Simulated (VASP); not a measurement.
# Li (Im-3m) in VASP: a series of runs

The runs below take Li through single point, with LDA.

Everything below comes from runs of VASP 6.6.1. Logs are shortened: lines on timing, memory, paths and dates and some standing lists are left out, and cuts for length are marked.

## 1. The crystal as given

It takes space group Im-3m (No. 229, cubic). Conventional cell: a = 3.363 Å, b = 3.363 Å, c = 3.363 Å, α = 90.00°, β = 90.00°, γ = 90.00°. Around Li (site symmetry m-3m) lie 8 Li at 2.91 Å.

## 2. Single point, LDA

INCAR

```
SYSTEM = Li
ALGO = Normal ; EDIFF = 1E-6
ENCUT = 520 ; GGA = CA
ISIF = 2 ; ISMEAR = -1
LASPH = .True. ; LCHARG = .True.
LELF = .True. ; LREAL = .False.
LVHAR = .True. ; LWAVE = .False.
NBANDS = 8 ; NELM = 100
PREC = Accurate ; SIGMA = 0.1
```

KPOINTS

```
k-points
0
Gamma
  3 3 3
  0 0 0
```

POSCAR

```
Li
1.0
   -1.6816320888      1.6816320888      1.6816320888
    1.6816320888     -1.6816320888      1.6816320888
    1.6816320888      1.6816320888     -1.6816320888
Li
1
Direct
    0.0000000000      0.0000000000      0.0000000000
```

Potentials or basis: VASP PAW LDA potentials, release 64 (Li_sv).

On the command line:

```bash
$ cat potpaw_LDA.64/Li_sv/POTCAR > POTCAR
$ mpirun -np 1 vasp_std > vasp.out
```

OUTCAR:

```text
SYSTEM = Li
   EDIFF = 1E-6
   ENCUT = 520
   GGA = CA
   ISIF = 2
   ISMEAR = -1
   LASPH = .True.
   LREAL = .False.
   NELM = 100
   PREC = Accurate

 ion  position               nearest neighbor table
   1  0.000  0.000  0.000-

  LATTYP: Found a body centered cubic cell.
 ALAT       =     3.3632641776

  Lattice vectors:

 A1 = (  -1.6816320888,   1.6816320888,   1.6816320888)
 A2 = (   1.6816320888,  -1.6816320888,   1.6816320888)
 A3 = (   1.6816320888,   1.6816320888,  -1.6816320888)

Analysis of symmetry for initial positions (statically):
=====================================================================
 Subroutine PRICEL returns:
 Original cell was already a primitive cell.

 Routine SETGRP: Setting up the symmetry group for a
 body centered cubic supercell.

 Subroutine GETGRP returns: Found 48 space group operations
 (whereof 48 operations were pure point group operations)
 out of a pool of 48 trial point group operations.

The static configuration has the point symmetry O_h .

Analysis of symmetry for dynamics (positions and initial velocities):
=====================================================================
 Subroutine PRICEL returns:
 Original cell was already a primitive cell.

 Routine SETGRP: Setting up the symmetry group for a
 body centered cubic supercell.

 Subroutine GETGRP returns: Found 48 space group operations
 (whereof 48 operations were pure point group operations)
 out of a pool of 48 trial point group operations.

The dynamic configuration has the point symmetry O_h .

 Subroutine INISYM returns: Found 48 space group operations
 (whereof 48 operations are pure point group operations),
 and found     1 'primitive' translations

----------------------------------------------------------------------------------------

                                     Primitive cell

  volume of cell :      19.0219

  direct lattice vectors                    reciprocal lattice vectors
    -1.681632089  1.681632089  1.681632089     0.000000000  0.297330197  0.297330197
     1.681632089 -1.681632089  1.681632089     0.297330197  0.000000000  0.297330197
     1.681632089  1.681632089 -1.681632089     0.297330197  0.297330197  0.000000000

  length of vectors
     2.912672217  2.912672217  2.912672217     0.420488397  0.420488397  0.420488397

  position of ions in fractional coordinates (direct lattice)
     0.000000000  0.000000000  0.000000000

  ion indices of the primitive-cell ions
   primitive index   ion index
                 1           1

----------------------------------------------------------------------------------------

 KPOINTS: k-points

Automatic generation of k-mesh.
 Grid dimensions read from file:
 generate k-points for:    3    3    3

 Generating k-lattice:

  Cartesian coordinates                     Fractional coordinates (reciprocal lattice)
     0.000000000  0.099110066  0.099110066     0.333333333  0.000000000  0.000000000
     0.099110066  0.000000000  0.099110066     0.000000000  0.333333333  0.000000000
     0.099110066  0.099110066  0.000000000     0.000000000  0.000000000  0.333333333

  Length of vectors
     0.140162799  0.140162799  0.140162799

  Shift w.r.t. Gamma in fractional coordinates (k-lattice)
     0.000000000  0.000000000  0.000000000

 Subroutine IBZKPT returns following result:
 ===========================================

 Found      4 irreducible k-points:

 Following reciprocal coordinates:
            Coordinates               Weight
  0.000000  0.000000  0.000000      1.000000
  0.333333  0.000000  0.000000     12.000000
  0.333333  0.333333  0.000000      8.000000
 -0.333333  0.333333  0.333333      6.000000
   k-points           NKPTS =      4   k-points in BZ     NKDIM =      4   number of bands    NBANDS=      8
   number of dos      NEDOS =    301   number of ions     NIONS =      1
   total plane-waves  NPLWV =  13824
   dimension x,y,z NGX =    24 NGY =   24 NGZ =   24
   dimension x,y,z NGXF=    48 NGYF=   48 NGZF=   48
   ions per type =               1
   NGX,Y,Z   is equivalent  to a cutoff of  13.70, 13.70, 13.70 a.u.
   NGXF,Y,Z  is equivalent  to a cutoff of  27.40, 27.40, 27.40 a.u.
 SYSTEM =  Li
   PREC   = accura    normal or accurate (medium, high low for compatibility)
   ISTART =      0    job   : 0-new  1-cont  2-samecut
   ICHARG =      2    charge: 1-file 2-atom 10-const
   ISPIN  =      1    spin polarized calculation?
   LNONCOLLINEAR =      F non collinear calculations
   LSORBIT =      F    spin-orbit coupling
   LASPH  =      T    aspherical Exc in radial PAW
   ENCUT  =  520.0 eV  38.22 Ry    6.18 a.u.   5.42  5.42  5.42*2*pi/ulx,y,z
   NELM   =    100;   NELMIN=  2; NELMDL= -5     # of ELM steps
   EDIFF  = 0.1E-05   stopping-criterion for ELM
   LREAL  =      F    real-space projection
   EDIFFG = 0.1E-04   stopping-criterion for IOM
   NSW    =      0    number of steps for IOM
   IBRION =     -1    ionic relax: 0-MD 1-quasi-New 2-CG
   NFREE  =      0    steps in history (QN), initial steepest desc. (CG)
   ISIF   =      2    stress and relaxation
   ISYM   =      2    0-nonsym 1-usesym 2-fastsym
   POTIM  = 0.5000    time-step for ionic-motion
   TEBEG  =    0.0;   TEEND  =   0.0 temperature during run
   PSTRESS=    0.0 pullay stress
   NELECT =       3.0000    total number of electrons
   NUPDOWN=      -1.0000    fix difference up-down
   EMIN   =  10.00;   EMAX   =-10.00  energy-range for DOS
   EFERMI =   0.00;   METHOD = LEGACY
   ISMEAR =    -1;   SIGMA  =   0.10  broadening in eV -4-tet -1-fermi 0-gaus
   EFERMI_NEDOS =   21; number of points for ismear=-14 and -15
   IALGO  =     38    algorithm
   IMIX   =      4    mixing-type and parameters
     AMIX     =   0.40;   BMIX     =  1.00
     AMIX_MAG =   1.60;   BMIX_MAG =  1.00
  volume/ion in A,a.u.               =      19.02       128.37
  Fermi-wavevector in a.u.,A,eV,Ry     =   0.884500  1.671462 10.644374  0.782339
  Thomas-Fermi vector in A             =   2.005408
   LORBIT       =      0    0 simple, 1 ext, 2 COOP (PROOUT), +10 PAW based schemes
   GGA     = CA    functional components
   LHFCALC =     F    Hartree Fock is set to
   AEXX    =    0.0000 exact exchange contribution
   IVDW    =     0    specifies the selected vdW correction
   LEPSILON=     F    determine dielectric tensor
   LRPA    =     F    only Hartree local field effects (RPA)
 non-spin polarized calculation
  energy-cutoff  :      520.00
  volume of cell :       19.02
 maximum number of plane-waves:       531
 NGX is ok and might be reduce to    24
   NGX = 11   NGY = 11   NGZ = 11

 number of electron       3.0000006 magnetization

 Free energy of the ion-electron system (eV)
  ---------------------------------------------------
  ext. energy  EPLUGINS =         0.00000000
  ---------------------------------------------------
  free energy    TOTEN  =        -2.22373209 eV

  energy without entropy =       -2.21098379  energy(sigma->0) =       -2.21735794

 E-fermi :   1.3727     XC(G=0):  -7.3065

 val. band max:       -0.6969079620   @ k =   0.3333   0.0000   0.0000
 cond. band min:       1.6125186571   @ k =  -0.3333   0.3333   0.3333
 fundamental gap:      2.3094266191
 Fermi energy:         1.3727290776

 k-point     1 :       0.0000    0.0000    0.0000
  band No.  band energies     occupation
      1     -44.7382      2.00000
      2      -2.7887      2.00000
      3      15.7930      0.00000
      4      15.7930      0.00000
      5      15.7930      0.00000
      6      20.9525      0.00000
      7      20.9525      0.00000
      8      20.9525      0.00000

 k-point     2 :       0.3333    0.0000    0.0000
  band No.  band energies     occupation
      1     -44.7173      2.00000
      2      -0.6969      2.00000
      3       7.3212      0.00000
      4      12.1019      0.00000
      5      13.5760      0.00000
      6      15.7369      0.00000
      7      18.3560      0.00000
      8      22.2507      0.00000

 k-point     3 :       0.3333    0.3333    0.0000
  band No.  band energies     occupation
      1     -44.7068      2.00000
      2       3.1698      0.00000
      3       3.1698      0.00000
      4       7.2920      0.00000
      5      11.7463      0.00000
      6      20.7253      0.00000
      7      20.7253      0.00000
      8      21.1987      0.00000

 k-point     4 :      -0.3333    0.3333    0.3333
  band No.  band energies     occupation
      1     -44.7016      2.00000
      2       1.6125      0.16667
      3       7.8515      0.00000
      4       7.8515      0.00000
      5      10.3960      0.00000
      6      13.8274      0.00000
      7      17.5312      0.00000
      8      24.8961      0.00000

------------------------ aborting loop because EDIFF is reached ----------------------------------------

  FORCE on cell =-STRESS in cart. coord.  units (eV):
  Direction    XX          YY          ZZ          XY          YZ          ZX
  --------------------------------------------------------------------------------------
  -------------------------------------------------------------------------------------
  Total       -0.0925897     -0.0925897     -0.0925897      0.0000000     -0.0000000     -0.0000000
  in kB       -7.7986676     -7.7986676     -7.7986676      0.0000000     -0.0000000     -0.0000000
  external PRESSURE =      -7.7986676 kB  Pullay stress =       0.0000000 kB

 VOLUME and BASIS-vectors are now :
 -----------------------------------------------------------------------------
  energy-cutoff  :      520.00
  volume of cell :       19.02
      direct lattice vectors                 reciprocal lattice vectors
    -1.681632089  1.681632089  1.681632089     0.000000000  0.297330197  0.297330197
     1.681632089 -1.681632089  1.681632089     0.297330197  0.000000000  0.297330197
     1.681632089  1.681632089 -1.681632089     0.297330197  0.297330197  0.000000000

 POSITION                                       TOTAL-FORCE (eV/Angst)
 -----------------------------------------------------------------------------------
      0.00000      0.00000      0.00000        -0.000000      0.000000      0.000000
 -----------------------------------------------------------------------------------
    total drift:                                0.000000      0.000000     -0.000000

  FREE ENERGIE OF THE ION-ELECTRON SYSTEM (eV)
  ---------------------------------------------------
  free  energy   TOTEN  =        -2.2237320883 eV

  energy  without entropy=       -2.2109837894  energy(sigma->0) =       -2.21735794
```

Wall time 1.5 s (1 thread of Intel Xeon 6975P-C (Granite Rapids), shared host); peak memory 0.11 GiB.

Results:

```
Free energy            : -2.2237 eV
Band gap on the k mesh : none (metal or under the smearing width)
```

Caveat: the k mesh is coarse (spacing up to 0.88 Å⁻¹), so the values aren't converged; the cutoff is under 1.25 times the usual one of these potentials, so pressure, stress and relaxed cells hold a basis-set (Pulay) error.

## 3. Single point, LDA

INCAR

```
SYSTEM = Li
PREC     = Accurate       ! precision mode
ENCUT    = 520            ! plane-wave cutoff, eV
EDIFF    = 1E-6           ! SCF threshold, eV
ISMEAR   = -1             ! smearing method
SIGMA    = 0.1            ! smearing width, eV
LREAL    = .False.        ! projectors in reciprocal space
LASPH    = .True.         ! aspherical terms in the spheres
NELM     = 60             ! most SCF steps
ALGO     = Normal         ! electronic algorithm
ISIF     = 2              ! what is computed and relaxed
LWAVE    = .False.        ! write WAVECAR
LCHARG   = .False.        ! write CHGCAR
GGA      = CA             ! functional
NBANDS   = 8              ! bands
```

KPOINTS

```
Automatic mesh
0
Gamma
  5 5 5
  0 0 0
```

POSCAR is that of step 2.

Potentials or basis: VASP PAW LDA potentials, release 64 (Li_sv).

On the command line:

```bash
$ cat potpaw_LDA.64/Li_sv/POTCAR > POTCAR
$ mpirun -np 1 vasp_std > vasp.out
```

OUTCAR:

```text
SYSTEM = Li
   PREC = Accurate
   ENCUT = 520
   EDIFF = 1E-6
   ISMEAR = -1
   LREAL = .False.
   LASPH = .True.
   NELM = 60
   ISIF = 2
   GGA = CA

 ion  position               nearest neighbor table
   1  0.000  0.000  0.000-

  LATTYP: Found a body centered cubic cell.
 ALAT       =     3.3632641776

  Lattice vectors:

 A1 = (  -1.6816320888,   1.6816320888,   1.6816320888)
 A2 = (   1.6816320888,  -1.6816320888,   1.6816320888)
 A3 = (   1.6816320888,   1.6816320888,  -1.6816320888)

Analysis of symmetry for initial positions (statically):
=====================================================================
 Subroutine PRICEL returns:
 Original cell was already a primitive cell.

 Routine SETGRP: Setting up the symmetry group for a
 body centered cubic supercell.

 Subroutine GETGRP returns: Found 48 space group operations
 (whereof 48 operations were pure point group operations)
 out of a pool of 48 trial point group operations.

The static configuration has the point symmetry O_h .
[... 144 lines left out ...]

 E-fermi :   0.9639     XC(G=0):  -7.3063

 val. band max:        0.1471929457   @ k =   0.4000   0.0000   0.0000
 cond. band min:       1.0428271803   @ k =  -0.4000   0.4000   0.2000
 fundamental gap:      0.8956342346
 Fermi energy:         0.9638774365

 k-point     1 :       0.0000    0.0000    0.0000
  band No.  band energies     occupation
      1     -44.7429      2.00000
      2      -2.7876      2.00000
      3      15.7936      0.00000
      4      15.7936      0.00000
      5      15.7936      0.00000
      6      20.9537      0.00000
      7      20.9537      0.00000
      8      20.9537      0.00000
[... 89 lines left out ...]
 k-point    10 :      -0.4000    0.4000    0.4000
  band No.  band energies     occupation
      1     -44.6999      2.00000
      2       3.6149      0.00000
      3       6.9542      0.00000
      4       6.9542      0.00000
      5       9.4528      0.00000
      6      12.3631      0.00000
      7      15.3979      0.00000
      8      27.3526      0.00000

------------------------ aborting loop because EDIFF is reached ----------------------------------------

  FORCE on cell =-STRESS in cart. coord.  units (eV):
  Direction    XX          YY          ZZ          XY          YZ          ZX
  --------------------------------------------------------------------------------------
  -------------------------------------------------------------------------------------
  Total       -0.0181101     -0.0181101     -0.0181101     -0.0000000     -0.0000000      0.0000000
  in kB       -1.5253819     -1.5253819     -1.5253819     -0.0000000     -0.0000000      0.0000000
  external PRESSURE =      -1.5253819 kB  Pullay stress =       0.0000000 kB

 VOLUME and BASIS-vectors are now :
 -----------------------------------------------------------------------------
  energy-cutoff  :      520.00
  volume of cell :       19.02
      direct lattice vectors                 reciprocal lattice vectors
    -1.681632089  1.681632089  1.681632089     0.000000000  0.297330197  0.297330197
     1.681632089 -1.681632089  1.681632089     0.297330197  0.000000000  0.297330197
     1.681632089  1.681632089 -1.681632089     0.297330197  0.297330197  0.000000000

 POSITION                                       TOTAL-FORCE (eV/Angst)
 -----------------------------------------------------------------------------------
      0.00000      0.00000      0.00000        -0.000000      0.000000      0.000000
 -----------------------------------------------------------------------------------
    total drift:                               -0.000000      0.000000     -0.000000

  FREE ENERGIE OF THE ION-ELECTRON SYSTEM (eV)
  ---------------------------------------------------
  free  energy   TOTEN  =        -2.0614163411 eV

  energy  without entropy=       -2.0373939476  energy(sigma->0) =       -2.04940514
```

OSZICAR:

```text
N       E                     dE             d eps       ncg     rms          rms(c)
DAV:   1     0.353955397244E+00    0.35396E+00   -0.66887E+02   160   0.244E+02
DAV:   2    -0.191659358278E+01   -0.22705E+01   -0.22692E+01   232   0.381E+01
DAV:   3    -0.206147313641E+01   -0.14488E+00   -0.14488E+00   168   0.482E+00
DAV:   4    -0.206270206548E+01   -0.12289E-02   -0.12289E-02   248   0.615E-01
DAV:   5    -0.206271195386E+01   -0.98884E-05   -0.98882E-05   176   0.438E-02    0.199E-01
DAV:   6    -0.206182499272E+01    0.88696E-03   -0.43384E-04   264   0.820E-02    0.114E-01
DAV:   7    -0.206141466122E+01    0.41033E-03   -0.96925E-04   264   0.123E-01    0.315E-02
DAV:   8    -0.206141607710E+01   -0.14159E-05   -0.10109E-05   176   0.275E-02    0.135E-03
DAV:   9    -0.206141634113E+01   -0.26403E-06   -0.66055E-07   120   0.698E-03
   1 F= -.20614163E+01 E0= -.20494051E+01  d E =-.240224E-01
```

It took 1.5 s on 1 thread of Intel Xeon 6975P-C (Granite Rapids), shared host; peak memory 0.11 GiB.

Results:

```
Free energy            : -2.0614 eV
Band gap on the k mesh : none (metal or under the smearing width)
```

Levels at points of the mesh, in eV from the Fermi level:
```
           k point  band 1  band 2  band 3  band 4  band 5  band 6
(0.00, 0.00, 0.00)  -45.71   -3.75   14.83   14.83   14.83   19.99
```

Caveat: the k mesh is coarse (spacing up to 0.53 Å⁻¹), so the values aren't converged; the cutoff is under 1.25 times the usual one of these potentials, so pressure, stress and relaxed cells hold a basis-set (Pulay) error.

(Part 1 of 2 ends here.)
